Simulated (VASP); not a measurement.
# A VASP study of WSe2 (rev-vdW-DF2): structure first, properties next, part 4 of 8

How well does rev-vdW-DF2 reproduce what experiment finds for WSe2? The cell is relaxed first, and properties follow on it. The start is a cell from a database of measured crystal structures.

VASP 6.6.1, plane waves and PAW; the level of theory is named at each step.

So far, gap on the k-mesh (eV): step 2 (full relaxation (rev-vdW-DF2)) 1.07; step 6 (density of states (rev-vdW-DF2)) 0.939.

The database entry behind the starting cell differs from later determinations by our own check (a about 0.2 % long), so it need not match the best structure at ambient conditions.

### Step 7. Vibrations at Γ (rev-vdW-DF2)

Level of this step: rev-vdW-DF2; plane waves and PAW (W, Se) (VASP).

Zone-centre modes test whether the atoms sit at a minimum within this cell. IBRION = 6 takes the force constants from differences of forces between displaced cells, so the forces must be tight.

INCAR reads:

```
SYSTEM = WSe2
PREC = Accurate
ENCUT = 400
EDIFF = 1E-08
NELM = 100
ISMEAR = 0
SIGMA = 0.05
LREAL = .FALSE.
ALGO = Normal
GGA = MK
AGGAC = 0
LUSE_VDW = .TRUE.
PARAM1 = 0.1234
PARAM2 = 0.711357
ZAB_VDW = -1.8867
LASPH = .TRUE.
NBANDS = 24
LORBIT = 11
LWAVE = .FALSE.
LCHARG = .FALSE.
KPAR = 4
IBRION = 6
NFREE = 2
POTIM = 0.015
ISIF = 2
NSW = 1
```

POSCAR reads:

```
WSe2
1.0
    3.2980472112      0.0000000000      0.0000000000
   -1.6490236056      2.8561926678      0.0000000000
    0.0000000000      0.0000000000     13.0765914248
W Se
2 4
Direct
    0.3333333333      0.6666666667      0.2500000000
    0.6666666667      0.3333333333      0.7500000000
    0.3333333333      0.6666666667      0.6210803534
    0.6666666667      0.3333333333      0.1210803534
    0.3333333333      0.6666666667      0.8789196466
    0.6666666667      0.3333333333      0.3789196466
```

KPOINTS reads:

```
Automatic mesh
0
Gamma
15 15 4
0 0 0
```

The projector-augmented-wave data sets are W and Se (PBE family, release 64).

Started as:

```console
> mpirun -np 4 vasp_std
```

The program printed:

```text
[... set-up lines as in an earlier step ...]
 entering main loop
       N       E                     dE             d eps       ncg     rms          rms(c)
DAV:   1     0.167874058312E+03    0.16787E+03   -0.13478E+04  3888   0.106E+03
DAV:   2    -0.232975688024E+02   -0.19117E+03   -0.18329E+03  5280   0.235E+02
DAV:   3    -0.358701864698E+02   -0.12573E+02   -0.12466E+02  5192   0.627E+01
DAV:   4    -0.361179784003E+02   -0.24779E+00   -0.24718E+00  5208   0.921E+00
DAV:   5    -0.361231691424E+02   -0.51907E-02   -0.51869E-02  5344   0.112E+00    0.309E+01
DAV:   6    -0.345050754254E+02    0.16181E+01   -0.90674E+00  5664   0.142E+01    0.118E+01
DAV:   7    -0.342755370301E+02    0.22954E+00   -0.48995E+00  5280   0.112E+01    0.823E+00
DAV:   8    -0.340528116755E+02    0.22273E+00   -0.72076E-01  5384   0.502E+00    0.651E-01
DAV:   9    -0.340517158868E+02    0.10958E-02   -0.66329E-02  5224   0.136E+00    0.424E-01
DAV:  10    -0.340510445611E+02    0.67133E-03   -0.55905E-03  5032   0.425E-01    0.238E-01
DAV:  11    -0.340509537116E+02    0.90850E-04   -0.82829E-04  4936   0.146E-01    0.168E-01
DAV:  12    -0.340509522975E+02    0.14140E-05   -0.29120E-04  5432   0.890E-02    0.389E-02
DAV:  13    -0.340509538823E+02   -0.15848E-05   -0.13719E-05  5040   0.220E-02    0.132E-02
DAV:  14    -0.340509534779E+02    0.40441E-06   -0.13098E-06  5600   0.621E-03    0.618E-03
DAV:  15    -0.340509534686E+02    0.92696E-08   -0.18458E-07  5576   0.240E-03    0.250E-03
DAV:  16    -0.340509533280E+02    0.14064E-06   -0.47518E-08  4888   0.105E-03    0.111E-03
DAV:  17    -0.340509533338E+02   -0.57962E-08   -0.17858E-08  3848   0.745E-04
   1 F= -.34050953E+02 E0= -.34050953E+02  d E =-.742343E-13
 Found     4 degrees of freedom:
 Finite differences POTIM= 0.01500 DOF=   4
 bond charge predicted
       N       E                     dE             d eps       ncg     rms          rms(c)
DAV:   1    -0.340487582330E+02    0.21951E-02   -0.58057E-01 16304   0.346E+00    0.111E-01
DAV:   2    -0.340490212223E+02   -0.26299E-03   -0.40515E-03 21936   0.335E-01    0.703E-02
DAV:   3    -0.340489404452E+02    0.80777E-04   -0.16160E-04 19432   0.613E-02    0.279E-02
DAV:   4    -0.340489305464E+02    0.98988E-05   -0.37576E-05 21472   0.304E-02    0.618E-03
DAV:   5    -0.340489303072E+02    0.23920E-06   -0.12639E-06 20432   0.624E-03    0.364E-03
DAV:   6    -0.340489302407E+02    0.66521E-07   -0.70875E-07 20848   0.404E-03    0.454E-04
DAV:   7    -0.340489302418E+02   -0.11230E-08   -0.30006E-08 18656   0.100E-03
   2 F= -.34048930E+02 E0= -.34048930E+02  d E =-.100108E-14
[...]
3 F= -.34048930E+02 E0= -.34048930E+02  d E =-.806138E-15
[...]
4 F= -.34047803E+02 E0= -.34047803E+02  d E =-.491788E-14
[...]
5 F= -.34047803E+02 E0= -.34047803E+02  d E =-.490822E-14
[...]
6 F= -.34049976E+02 E0= -.34049976E+02  d E =-.148938E-14
[...]
7 F= -.34049976E+02 E0= -.34049976E+02  d E =-.139939E-14
[...]
8 F= -.34049172E+02 E0= -.34049172E+02  d E =-.148540E-13
 Finite differences progress:
  Degree of freedom:   4/  4
  Displacement:        1/  2
  Total:               7/  8
 bond charge predicted
       N       E                     dE             d eps       ncg     rms          rms(c)
DAV:   1    -0.340471402084E+02    0.20316E-02   -0.72071E-01  4856   0.385E+00    0.351E-01
DAV:   2    -0.340492478059E+02   -0.21076E-02   -0.26566E-02  6376   0.918E-01    0.346E-01
DAV:   3    -0.340492298405E+02    0.17965E-04   -0.33202E-04  5480   0.107E-01    0.272E-01
DAV:   4    -0.340491798189E+02    0.50022E-04   -0.25286E-04  6528   0.923E-02    0.186E-02
DAV:   5    -0.340491719526E+02    0.78664E-05   -0.49038E-05  6256   0.487E-02    0.172E-02
DAV:   6    -0.340491700706E+02    0.18820E-05   -0.94177E-06  6448   0.181E-02    0.785E-03
DAV:   7    -0.340491692271E+02    0.84342E-06   -0.32911E-06  6056   0.100E-02    0.388E-03
DAV:   8    -0.340491691680E+02    0.59091E-07   -0.67109E-07  6392   0.457E-03    0.190E-03
DAV:   9    -0.340491692590E+02   -0.90912E-07   -0.15273E-07  6704   0.219E-03    0.101E-03
DAV:  10    -0.340491692802E+02   -0.21232E-07   -0.20368E-08  3856   0.873E-04    0.739E-04
DAV:  11    -0.340491692821E+02   -0.19593E-08   -0.10226E-08  3880   0.113E-03
   9 F= -.34049169E+02 E0= -.34049169E+02  d E =-.255313E-14
 Finite differences progress:
  Degree of freedom:   4/  4
  Displacement:        2/  2
  Total:               8/  8
```

It took 20 min on 4 MPI ranks of AMD EPYC 9R14 (Zen 4), shared host; peak memory 5.4 GiB; 68 min of CPU time.

OUTCAR, selected parts (step 7):

```text
   k-points           NKPTS =     81   k-points in BZ     NKDIM =     81   number of bands    NBANDS=     24

   NELECT =      36.0000    total number of electrons

 E-fermi :   5.2587

 k-point     1 :       0.0000    0.0000    0.0000
  band No.  band energies     occupation
    ...
     14       3.6364      2.00000
     15       3.6364      2.00000
     16       3.9295      2.00000
     17       3.9906      2.00000
     18       5.0177      2.00000
     19       7.6784      0.00000
     20       7.6784      0.00000
     21       7.7262      0.00000
     22       7.7262      0.00000
     23       7.7488      0.00000
    ...

Total vdW correction in eV:      5.1434409

  Total       -0.1667086     -0.1667086     -0.4175321      0.0000000      0.0000000      0.0000000
  in kB       -2.1683513     -2.1683513     -5.4307719      0.0000000      0.0000000      0.0000000
  external PRESSURE =      -3.2558249 kB  Pullay stress =       0.0000000 kB

 POSITION                                       TOTAL-FORCE (eV/Angst)
 -----------------------------------------------------------------------------------
     -0.00000      1.90413      3.26915        -0.000000     -0.000000     -0.000091
      1.64902      0.95206      9.80744        -0.000000     -0.000000     -0.204610
     -0.00000      1.90413      8.10661        -0.000000     -0.000000      0.234435
      1.64902      0.95206      1.58332         0.000000     -0.000000      0.000181
     -0.00000      1.90413     11.49327         0.000000      0.000000     -0.024482
      1.64902      0.95206      4.95498         0.000000      0.000000     -0.005432
 -----------------------------------------------------------------------------------
    total drift:                                0.000000      0.000000     -0.000007

  FREE ENERGIE OF THE ION-ELECTRON SYSTEM (eV)
  ---------------------------------------------------
  free  energy   TOTEN  =       -34.0491692821 eV

  energy  without entropy=      -34.0491692821  energy(sigma->0) =      -34.04916928

Total vdW correction in eV:      5.1434409

 Eigenvectors and eigenvalues of the dynamical matrix
 ----------------------------------------------------

   1 f  =    9.020437 THz    56.677076 2PiTHz  300.889386 cm-1    37.305513 meV
             X         Y         Z           dx          dy          dz
     -0.000000  1.904128  3.269148     0.000000    0.000000   -0.475438
      1.649024  0.952064  9.807444    -0.000000    0.000000    0.475438
     -0.000000  1.904128  8.121614     0.000000   -0.000000   -0.370107
      1.649024  0.952064  1.583318    -0.000000   -0.000000    0.370107
     -0.000000  1.904128 11.493273     0.000000   -0.000000   -0.370107
      1.649024  0.952064  4.954977    -0.000000   -0.000000    0.370107

   2 f  =    8.942780 THz    56.189146 2PiTHz  298.299043 cm-1    36.984351 meV
             X         Y         Z           dx          dy          dz
     -0.000000  1.904128  3.269148    -0.000000   -0.000000    0.480640
      1.649024  0.952064  9.807444    -0.000000    0.000000    0.480640
     -0.000000  1.904128  8.121614     0.000000   -0.000000   -0.366732
      1.649024  0.952064  1.583318     0.000000    0.000000   -0.366732
     -0.000000  1.904128 11.493273     0.000000   -0.000000   -0.366732
      1.649024  0.952064  4.954977     0.000000    0.000000   -0.366732

   3 f  =    7.406836 THz    46.538522 2PiTHz  247.065449 cm-1    30.632198 meV
             X         Y         Z           dx          dy          dz
     -0.000000  1.904128  3.269148     0.000000   -0.000000   -0.000000
      1.649024  0.952064  9.807444     0.000000    0.000000    0.000000
     -0.000000  1.904128  8.121614    -0.000000   -0.000000    0.500000
      1.649024  0.952064  1.583318    -0.000000    0.000000    0.500000
     -0.000000  1.904128 11.493273    -0.000000   -0.000000   -0.500000
      1.649024  0.952064  4.954977    -0.000000    0.000000   -0.500000

[...]
1.649024  0.952064  1.583318     0.000001    0.367418    0.000000
     -0.000000  1.904128 11.493273    -0.000001   -0.367418    0.000000
      1.649024  0.952064  4.954977     0.000001    0.367418    0.000000

   8 f  =    7.180715 THz    45.117762 2PiTHz  239.522865 cm-1    29.697037 meV
             X         Y         Z           dx          dy          dz
     -0.000000  1.904128  3.269148     0.479592   -0.000001    0.000000
      1.649024  0.952064  9.807444    -0.479592    0.000001    0.000000
     -0.000000  1.904128  8.121614     0.367418   -0.000001    0.000000
      1.649024  0.952064  1.583318    -0.367418    0.000001   -0.000000
     -0.000000  1.904128 11.493273     0.367418   -0.000001   -0.000000
      1.649024  0.952064  4.954977    -0.367418    0.000001    0.000000

   9 f  =    5.113541 THz    32.129325 2PiTHz  170.569366 cm-1    21.147897 meV
             X         Y         Z           dx          dy          dz
     -0.000000  1.904128  3.269148    -0.000000    0.000000    0.000000
      1.649024  0.952064  9.807444    -0.000000    0.000000    0.000000
     -0.000000  1.904128  8.121614     0.000009    0.500000    0.000000
      1.649024  0.952064  1.583318     0.000009    0.500000    0.000000
     -0.000000  1.904128 11.493273    -0.000009   -0.500000    0.000000
      1.649024  0.952064  4.954977    -0.000009   -0.500000   -0.000000

  10 f  =    5.113541 THz    32.129325 2PiTHz  170.569366 cm-1    21.147897 meV
             X         Y         Z           dx          dy          dz
     -0.000000  1.904128  3.269148     0.000000    0.000000    0.000000
      1.649024  0.952064  9.807444    -0.000000    0.000000    0.000000
     -0.000000  1.904128  8.121614    -0.500000    0.000009   -0.000000
      1.649024  0.952064  1.583318    -0.500000    0.000009   -0.000000
     -0.000000  1.904128 11.493273     0.500000   -0.000009   -0.000000
      1.649024  0.952064  4.954977     0.500000   -0.000009   -0.000000

  11 f  =    5.064629 THz    31.822006 2PiTHz  168.937855 cm-1    20.945615 meV
             X         Y         Z           dx          dy          dz
     -0.000000  1.904128  3.269148    -0.000000   -0.000000    0.000000
      1.649024  0.952064  9.807444     0.000000   -0.000000   -0.000000
     -0.000000  1.904128  8.121614    -0.000013   -0.500000   -0.000000
      1.649024  0.952064  1.583318     0.000013    0.500000    0.000000
     -0.000000  1.904128 11.493273     0.000013    0.500000   -0.000000
      1.649024  0.952064  4.954977    -0.000013   -0.500000   -0.000000

  12 f  =    5.064629 THz    31.822006 2PiTHz  168.937855 cm-1    20.945615 meV
             X         Y         Z           dx          dy          dz
     -0.000000  1.904128  3.269148    -0.000000   -0.000000   -0.000000
      1.649024  0.952064  9.807444     0.000000    0.000000   -0.000000
     -0.000000  1.904128  8.121614    -0.500000    0.000013   -0.000000
      1.649024  0.952064  1.583318     0.500000   -0.000013    0.000000
     -0.000000  1.904128 11.493273     0.500000   -0.000013   -0.000000
      1.649024  0.952064  4.954977    -0.500000    0.000013    0.000000

  13 f  =    1.145447 THz     7.197053 2PiTHz   38.207984 cm-1     4.737184 meV
             X         Y         Z           dx          dy          dz
     -0.000000  1.904128  3.269148    -0.000000    0.000000    0.523411
      1.649024  0.952064  9.807444     0.000000    0.000000   -0.523411
     -0.000000  1.904128  8.121614     0.000000    0.000000   -0.336185
      1.649024  0.952064  1.583318    -0.000000    0.000000    0.336185
     -0.000000  1.904128 11.493273     0.000000    0.000000   -0.336185
      1.649024  0.952064  4.954977    -0.000000    0.000000    0.336185
    [... 42 further lines ...]
      1.649024  0.952064  1.583318    -0.000000   -0.000000   -0.339864
     -0.000000  1.904128 11.493273    -0.000000   -0.000000   -0.339864
      1.649024  0.952064  4.954977    -0.000000   -0.000000   -0.339864

 ELASTIC MODULI CONTR FROM IONIC RELAXATION (kBar)
 Direction    XX          YY          ZZ          XY          YZ          ZX
 --------------------------------------------------------------------------------
 XX        -400.8345   -250.9215   -851.0194      0.0000      0.0000      0.0000
 YY        -250.9215   -400.8345   -851.0194     -0.0000      0.0000      0.0000
 ZZ        -851.0194   -851.0194  -2222.4080     -0.0000      0.0000      0.0000
 XY           0.0000     -0.0000     -0.0000    -74.9565     -0.0000      0.0000
 YZ           0.0000      0.0000      0.0000     -0.0000  -1119.7555      0.0000
 ZX           0.0000      0.0000      0.0000      0.0000      0.0000  -1119.7555
 --------------------------------------------------------------------------------

[... 7 parts as in an earlier step ...]

[... 9 further parts left out ...]
```

CONTCAR:

```
WSe2
   1.00000000000000
     3.2980472112000001    0.0000000000000000    0.0000000000000000
    -1.6490236056000001    2.8561926677999998    0.0000000000000000
     0.0000000000000000    0.0000000000000000   13.0765914248000001
  W               Se
     2     4
Direct
     0.3333333332999970    0.6666666667000030    0.2500000000000000
     0.6666666667000030    0.3333333332999970    0.7500000000000000
     0.3333333332999970    0.6666666667000029    0.6199332654844512
     0.6666666667000030    0.3333333332999970    0.1210803533999965
     0.3333333332999970    0.6666666667000030    0.8789196465999964
     0.6666666667000030    0.3333333332999970    0.3789196465999964
```

The last energy, forces, stress and levels in OUTCAR belong to the last displaced cell, not to the cell of POSCAR.

This step gave:

* bands: 24
* irreducible k-points: 81
* pressure of the cell: -0.01509 GPa
* largest force of the cell: 7.82e-4 eV/Å

Transverse limit, no LO-TO splitting. Modes at Γ, with each element's share of the kinetic energy:

```tsv
mode	frequency (cm⁻¹)	symmetry	W %	Se %
1	0.0	acoustic	54	46
2	0.0	acoustic	54	46
3	0.0	acoustic	54	46
4	22.5	E2g	54	46
5	22.5	E2g	54	46
6	38.2	Bg	55	45
7	168.9	E2u	0	100
8	168.9	E2u	0	100
9	170.6	E1g	0	100
10	170.6	E1g	0	100
11	239.5	E2g	46	54
12	239.5	E2g	46	54
13	239.6	E1u	46	54
14	239.6	E1u	46	54
15	243.3	Bu	0	100
16	247.1	A1g	0	100
17	298.3	A2u	46	54
18	300.9	Bg	45	55
```

Displacements in mode 5 (22.5 cm⁻¹), the largest set to 1:
```
W1   0.00  1.00  0.00
W2   0.00 -1.00  0.00
Se3  0.00 -1.00  0.00
Se4  0.00  1.00  0.00
Se5  0.00 -1.00  0.00
Se6  0.00  1.00  0.00
```

Displacements in mode 10 (170.6 cm⁻¹), the largest set to 1:
```
W1   0.00  0.00  0.00
W2   0.00  0.00  0.00
Se3  0.00  1.00  0.00
Se4  0.00  1.00  0.00
Se5  0.00 -1.00  0.00
Se6  0.00 -1.00  0.00
```

The three acoustic modes come out at zero, and all others are real. By the characters of their eigenvectors the optical modes sort into (cm⁻¹) Raman active: E2g 23, E1g 171, E2g 240, A1g 247; infrared active: E1u 240, A2u 298; silent: Bg 38, E2u 169, Bu 243, Bg 301. B labels carry no number here, since it depends on the setting of the axes. With a centre of inversion no mode is active in both.

### Step 8. Volume scan with rev-vdW-DF2

An equation of state needs energies on both sides of the minimum, all on one mesh and cutoff.

Changes to INCAR since step 7:

```diff
@@ -3,3 +3,3 @@
 ENCUT = 400
-EDIFF = 1E-08
+EDIFF = 1E-06
 NELM = 100
@@ -21,6 +21,2 @@
 KPAR = 4
-IBRION = 6
-NFREE = 2
-POTIM = 0.015
 ISIF = 2
-NSW = 1
```

Changes to POSCAR since step 7:

```diff
@@ -2,5 +2,5 @@
 1.0
-    3.2980472112      0.0000000000      0.0000000000
-   -1.6490236056      2.8561926678      0.0000000000
-    0.0000000000      0.0000000000     13.0765914248
+    3.2307212340      0.0000000000      0.0000000000
+   -1.6153606170      2.7978866612      0.0000000000
+    0.0000000000      0.0000000000     12.8096473091
 W Se
```

KPOINTS reads:

```
Automatic mesh
0
Gamma
8 8 2
0 0 0
```

Started as:

```console
> mpirun -np 4 vasp_std
```

The program printed:

```text
[... set-up lines as in an earlier step ...]
 entering main loop
       N       E                     dE             d eps       ncg     rms          rms(c)
DAV:   1     0.168791563474E+03    0.16879E+03   -0.13654E+04   960   0.107E+03
DAV:   2    -0.234443081588E+02   -0.19224E+03   -0.18482E+03  1344   0.242E+02
DAV:   3    -0.354492870785E+02   -0.12005E+02   -0.11912E+02  1288   0.607E+01
DAV:   4    -0.356600869913E+02   -0.21080E+00   -0.21015E+00  1280   0.847E+00
DAV:   5    -0.356649967802E+02   -0.49098E-02   -0.49041E-02  1328   0.107E+00    0.347E+01
DAV:   6    -0.342141037398E+02    0.14509E+01   -0.64528E+00  1448   0.123E+01    0.144E+01
DAV:   7    -0.339893519535E+02    0.22475E+00   -0.34782E+00  1256   0.957E+00    0.781E+00
DAV:   8    -0.338340319164E+02    0.15532E+00   -0.51643E-01  1320   0.436E+00    0.767E-01
DAV:   9    -0.338322155149E+02    0.18164E-02   -0.57791E-02  1248   0.128E+00    0.383E-01
DAV:  10    -0.338314034836E+02    0.81203E-03   -0.68959E-03  1336   0.472E-01    0.199E-01
DAV:  11    -0.338313681675E+02    0.35316E-04   -0.80753E-04  1216   0.151E-01    0.129E-01
DAV:  12    -0.338313270300E+02    0.41138E-04   -0.28841E-04  1368   0.977E-02    0.337E-02
DAV:  13    -0.338313288237E+02   -0.17937E-05   -0.19432E-05  1232   0.258E-02    0.101E-02
DAV:  14    -0.338313284157E+02    0.40800E-06   -0.26327E-06  1040   0.851E-03
   1 F= -.33831328E+02 E0= -.33831328E+02  d E =-.224119E-15
```

It took 63 s on 4 MPI ranks; peak memory 1.9 GiB.

OUTCAR, selected parts (step 8):

```text
   ENCUT  =  400.0 eV  29.40 Ry    5.42 a.u.   5.27  5.27 20.89*2*pi/ulx,y,z

   NELECT =      36.0000    total number of electrons

 E-fermi :   5.9973

 k-point     1 :       0.0000    0.0000    0.0000
  band No.  band energies     occupation
    ...
     14       4.1954      2.00000
     15       4.1954      2.00000
     16       4.4379      2.00000
     17       4.6629      2.00000
     18       5.7346      2.00000
     19       8.5404      0.00000
     20       8.5405      0.00000
     21       8.5938      0.00000
     22       8.5943      0.00000
     23       8.6649      0.00000
    ...

Total vdW correction in eV:      4.9180046

  Total        6.7667367      6.7667367      7.9877609     -0.0000000      0.0000000      0.0000000
  in kB       93.6317378     93.6317378    110.5271220     -0.0000000      0.0000000      0.0000000
  external PRESSURE =      99.2635326 kB  Pullay stress =       0.0000000 kB

 POSITION                                       TOTAL-FORCE (eV/Angst)
 -----------------------------------------------------------------------------------
     -0.00000      1.86526      3.20241         0.000000     -0.000000      0.000000
      1.61536      0.93263      9.60724        -0.000000      0.000000      0.000000
     -0.00000      1.86526      7.95582         0.000000      0.000000     -1.100841
      1.61536      0.93263      1.55100         0.000000     -0.000000     -1.100841
     -0.00000      1.86526     11.25865        -0.000000      0.000000      1.100841
      1.61536      0.93263      4.85383        -0.000000     -0.000000      1.100841
 -----------------------------------------------------------------------------------
    total drift:                               -0.000000      0.000000     -0.000000

  FREE ENERGIE OF THE ION-ELECTRON SYSTEM (eV)
  ---------------------------------------------------
  free  energy   TOTEN  =       -33.8313284157 eV

  energy  without entropy=      -33.8313284157  energy(sigma->0) =      -33.83132842

Total vdW correction in eV:      4.9179964

[... 3 parts as in an earlier step ...]

[... 13 further parts left out ...]
```

The scan keeps the cell's shape and the fractional positions fixed.

This step gave:

```yaml
irreducible_k_points: 20
free_energy_toten: -33.83 eV
fermi_energy: 5.997 eV
pressure: 9.926 GPa
conduction_bottom_at_k: 0.25, 0.125, 0
least_direct_gap_at_k: 0.375, 0.25, 0
gap_on_the_k_mesh: 1.037 eV
least_direct_gap_on_the_k_mesh: 2.020 eV
```

Force by atom:

```tsv
atom	x (eV/Å)	y (eV/Å)	z (eV/Å)	size
W1	0.00	0.00	0.00	0.00
W2	0.00	0.00	0.00	0.00
Se3	0.00	0.00	-1.10	1.10
Se4	0.00	0.00	-1.10	1.10
Se5	0.00	0.00	1.10	1.10
Se6	0.00	0.00	1.10	1.10
```

The pressure here is 9.93 GPa.

(Part 4 of 8 ends here.)

[Lines on the potential files, build, host, timing and source positions are cut from VASP's logs without a mark.]

[Logs are printed without paths, hosts, clocks, repeated set-up lines and the standing remarks that a program may print on its own settings, such as how far it seeks lower states.]

[Hosts, paths, dates, database ids (printed as entryN), source tags and the programs' standing remarks are cut or masked in the printed files.]

[A measured line is paired with the nearest computed mode of its activity, which favours agreement.]

[In band tables of VASP the shares of atoms and orbitals are scaled to a sum of 1 inside the atoms' spheres.]
